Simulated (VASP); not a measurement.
# RbSi (Cm) in VASP: single point with PBEsol

Aim: the single point of RbSi with PBEsol.

Program: VASP 6.6.1. These are calculated values, not measurements. Logs are shortened: lines on timing, memory, paths and dates and some standing lists are left out, and cuts for length are marked.

### Step 1. The cell of the first run

The structure is monoclinic, space group Cm (No. 8). Conventional cell: a = 9.111 Å, b = 4.474 Å, c = 5.369 Å, α = 90.00°, β = 126.11°, γ = 90.00°. Rb (site symmetry m) has 2 Si at 2.67 to 2.70 Å within 3.5 Å. Si (site symmetry m) has 2 Rb at 2.67 to 2.70 Å within 3.5 Å.

### Step 2. Single point, PBEsol

File INCAR:

```
SYSTEM = RbSi
  PREC = Accurate
  ENCUT = 520
  EDIFF = 1E-7
  ISMEAR = 0
  SIGMA = 0.05
  LREAL = .False.
  LASPH = .True.
  NELM = 100
  ALGO = Normal
  ISIF = 2
  LWAVE = .False.
  LCHARG = .False.
  GGA = PS
  NBANDS = 14
```

File KPOINTS:

```
regular mesh
0
Gamma
  13 13 13
  0 0 0
```

File POSCAR:

```
RbSi
1.0
   -2.2370371200      2.6846249300      3.6806333900
    2.2370371200     -2.6846249300      3.6806333900
    2.2370371200      2.6846249300     -3.6806333900
Rb Si
1 1
Direct
    0.0100190000      0.0047000000      0.0048570000
    0.5017240000     -0.0007850000      0.5020630000
```

Potentials or basis: VASP PAW PBE potentials, release 64 (Rb_sv, Si).

Run with:

```
> cat potpaw_PBE.64/Rb_sv/POTCAR potpaw_PBE.64/Si/POTCAR > POTCAR
> mpirun -np 1 vasp_std > vasp.out
```

OUTCAR:

```text
SYSTEM = RbSi
   PREC = Accurate
   ENCUT = 520
   EDIFF = 1E-7
   ISMEAR = 0
   LREAL = .False.
   LASPH = .True.
   NELM = 100
   ISIF = 2
   GGA = PS

 ion  position               nearest neighbor table
   1  0.010  0.005  0.005-   2 2.67   2 2.70   2 4.27   2 4.27   2 4.34   2 4.34
   2  0.502  0.999  0.502-   1 2.67   1 2.70   1 4.27   1 4.27   1 4.34   1 4.34

  LATTYP: Found a body centered orthorhombic cell.
 ALAT       =     4.4740742400
 B/A-ratio  =     1.2000806361
 C/A-ratio  =     1.6453161895

  Lattice vectors:

 A1 = (  -2.2370371200,   2.6846249300,   3.6806333900)
 A2 = (   2.2370371200,  -2.6846249300,   3.6806333900)
 A3 = (   2.2370371200,   2.6846249300,  -3.6806333900)

Analysis of symmetry for initial positions (statically):
=====================================================================
 Subroutine PRICEL returns:
 Original cell was already a primitive cell.

 Routine SETGRP: Setting up the symmetry group for a
 body centered orthorhombic supercell.

 Subroutine GETGRP returns: Found  1 space group operations
 (whereof  1 operations were pure point group operations)
 out of a pool of  8 trial point group operations.

The static configuration has the point symmetry C_1 .

Analysis of symmetry for dynamics (positions and initial velocities):
=====================================================================
 Subroutine PRICEL returns:
 Original cell was already a primitive cell.

 Routine SETGRP: Setting up the symmetry group for a
 body centered orthorhombic supercell.

 Subroutine GETGRP returns: Found  1 space group operations
 (whereof  1 operations were pure point group operations)
 out of a pool of  8 trial point group operations.

The dynamic configuration has the point symmetry C_1 .

 Subroutine INISYM returns: Found  1 space group operations
 (whereof  1 operations are pure point group operations),
 and found     1 'primitive' translations

----------------------------------------------------------------------------------------

                                     Primitive cell

  volume of cell :      88.4177

  direct lattice vectors                    reciprocal lattice vectors
    -2.237037120  2.684624930  3.680633390     0.000000000  0.186245756  0.135846184
     2.237037120 -2.684624930  3.680633390     0.223509925  0.000000000  0.135846184
     2.237037120  2.684624930 -3.680633390     0.223509925  0.186245756  0.000000000

  length of vectors
[... 91 lines left out ...]
   TEBEG  =    0.0;   TEEND  =   0.0 temperature during run
   PSTRESS=    0.0 pullay stress
   NELECT =      13.0000    total number of electrons
   NUPDOWN=      -1.0000    fix difference up-down
   EMIN   =  10.00;   EMAX   =-10.00  energy-range for DOS
   EFERMI =   0.00;   METHOD = LEGACY
   ISMEAR =     0;   SIGMA  =   0.05  broadening in eV -4-tet -1-fermi 0-gaus
   EFERMI_NEDOS =   21; number of points for ismear=-14 and -15
   IALGO  =     38    algorithm
   IMIX   =      4    mixing-type and parameters
     AMIX     =   0.40;   BMIX     =  1.00
     AMIX_MAG =   1.60;   BMIX_MAG =  1.00
  volume/ion in A,a.u.               =      44.21       298.34
  Fermi-wavevector in a.u.,A,eV,Ry     =   0.864058  1.632833 10.158055  0.746596
  Thomas-Fermi vector in A             =   1.982099
   LORBIT       =      0    0 simple, 1 ext, 2 COOP (PROOUT), +10 PAW based schemes
   GGA     = PS    functional components
   LHFCALC =     F    Hartree Fock is set to
   AEXX    =    0.0000 exact exchange contribution
   IVDW    =     0    specifies the selected vdW correction
   LEPSILON=     F    determine dielectric tensor
   LRPA    =     F    only Hartree local field effects (RPA)
 non-spin polarized calculation
 Gauss-broadening in eV      SIGMA  =   0.05
  energy-cutoff  :      520.00
  volume of cell :       88.42
 maximum number of plane-waves:      2405
 NGX is ok and might be reduce to    40
   NGX = 19   NGY = 19   NGZ = 19

 number of electron      13.0000000 magnetization

 Free energy of the ion-electron system (eV)
  ---------------------------------------------------
  ext. energy  EPLUGINS =         0.00000000
  ---------------------------------------------------
  free energy    TOTEN  =        -3.23979327 eV

  energy without entropy =       -3.23603676  energy(sigma->0) =       -3.23791502

 E-fermi :   0.4314     XC(G=0):  -7.1511

 val. band max:        0.4305673245   @ k =  -0.3846   0.2308   0.3846
 cond. band min:       0.4332784836   @ k =  -0.4615   0.4615   0.3077
 fundamental gap:      0.0027111591
 Fermi energy:         0.4314453998

 k-point     1 :       0.0000    0.0000    0.0000
  band No.  band energies     occupation
      1     -26.9002      2.00000
      2     -11.6485      2.00000
      3     -10.8895      2.00000
      4     -10.8395      2.00000
      5      -6.4133      2.00000
      6       1.3125      0.00000
      7       1.9559      0.00000
      8       2.1215      0.00000
      9       2.8528      0.00000
     10       3.5909      0.00000
     11       5.4603      0.00000
     12       5.6151      0.00000
     13       5.9631      0.00000
     14       7.5318      0.00000
[... 377 lines left out ...]
      1     -26.8967      2.00000
      2     -11.7887      2.00000
      3     -10.9054      2.00000
      4     -10.8684      2.00000
      5      -5.7878      2.00000
      6       0.1461      2.00000
      7       1.3230      0.00000
      8       1.4949      0.00000
      9       3.2821      0.00000
     10       4.9160      0.00000
     11       5.4951      0.00000
     12       6.3533      0.00000
     13       6.6030      0.00000
     14       6.9963      0.00000

 [... further k-points ...]

------------------------ aborting loop because EDIFF is reached ----------------------------------------

  FORCE on cell =-STRESS in cart. coord.  units (eV):
  Direction    XX          YY          ZZ          XY          YZ          ZX
  --------------------------------------------------------------------------------------
  -------------------------------------------------------------------------------------
  Total       -2.0898541      7.7321173     -1.6995332      0.0000076     -0.0067667     -0.0000033
  in kB      -37.8692914    140.1101686    -30.7964645      0.0001384     -0.1226159     -0.0000596
  external PRESSURE =      23.8148042 kB  Pullay stress =       0.0000000 kB

 VOLUME and BASIS-vectors are now :
 -----------------------------------------------------------------------------
  energy-cutoff  :      520.00
  volume of cell :       88.42
      direct lattice vectors                 reciprocal lattice vectors
    -2.237037120  2.684624930  3.680633390     0.000000000  0.186245756  0.135846184
     2.237037120 -2.684624930  3.680633390     0.223509925  0.000000000  0.135846184
     2.237037120  2.684624930 -3.680633390     0.223509925  0.186245756  0.000000000

 POSITION                                       TOTAL-FORCE (eV/Angst)
 -----------------------------------------------------------------------------------
     -0.00103      0.02732      0.03630        -0.000034     -0.182394      0.033011
      2.23604      0.01227      3.67650         0.000034      0.182394     -0.033011
 -----------------------------------------------------------------------------------
    total drift:                                0.000003      0.000061      0.000001

  FREE ENERGIE OF THE ION-ELECTRON SYSTEM (eV)
  ---------------------------------------------------
  free  energy   TOTEN  =        -3.2397932695 eV

  energy  without entropy=       -3.2360367620  energy(sigma->0) =       -3.23791502
```

OSZICAR:

```text
N       E                     dE             d eps       ncg     rms          rms(c)
DAV:   1     0.491396232312E+02    0.49140E+02   -0.48527E+03 30772   0.727E+02
DAV:   2     0.258450608974E+00   -0.48881E+02   -0.46459E+02 39508   0.131E+02
DAV:   3    -0.319846643804E+01   -0.34569E+01   -0.34220E+01 43826   0.319E+01
DAV:   4    -0.335727803798E+01   -0.15881E+00   -0.15857E+00 44980   0.617E+00
DAV:   5    -0.335957532846E+01   -0.22973E-02   -0.22972E-02 44022   0.744E-01    0.461E+00
DAV:   6    -0.325960729207E+01    0.99968E-01   -0.10190E-01 39046   0.157E+00    0.297E+00
DAV:   7    -0.323913144336E+01    0.20476E-01   -0.12967E-01 40204   0.169E+00    0.669E-01
DAV:   8    -0.323966114307E+01   -0.52970E-03   -0.17116E-02 36976   0.750E-01    0.772E-02
DAV:   9    -0.323970296089E+01   -0.41818E-04   -0.54230E-04 40938   0.136E-01    0.436E-02
DAV:  10    -0.323978838660E+01   -0.85426E-04   -0.14844E-04 39304   0.628E-02    0.105E-02
DAV:  11    -0.323979302281E+01   -0.46362E-05   -0.21175E-05 40500   0.255E-02    0.587E-03
DAV:  12    -0.323979317154E+01   -0.14873E-06   -0.19102E-06 40440   0.895E-03    0.383E-03
DAV:  13    -0.323979326946E+01   -0.97922E-07   -0.25216E-07 41204   0.252E-03
   1 F= -.32397933E+01 E0= -.32379150E+01  d E =-.375651E-02
```

Run time: 22 min. Hardware: 1 thread of Intel Xeon 8259CL, shared host; peak memory 1.2 GiB.

Results:

| Property | Result |
| --- | --- |
| Free energy | -3.2398 eV |
| Pressure | 2.4 GPa |
| Largest force | 0.185 eV/Å |
| Band gap on the k mesh | zero (an odd number of electrons rules out a gap without spin polarisation) |

Forces on the atoms (eV/Å):
```
Rb   0.000 -0.182  0.033
Si   0.000  0.182 -0.033
```

Caveat: the stress differs along the axes, from -4 to 14 GPa; the PAW data sets were made with another functional, which shifts forces and pressure a little; an odd number of electrons without spin polarisation forces a metal; a magnetic or distorted state may lie lower.
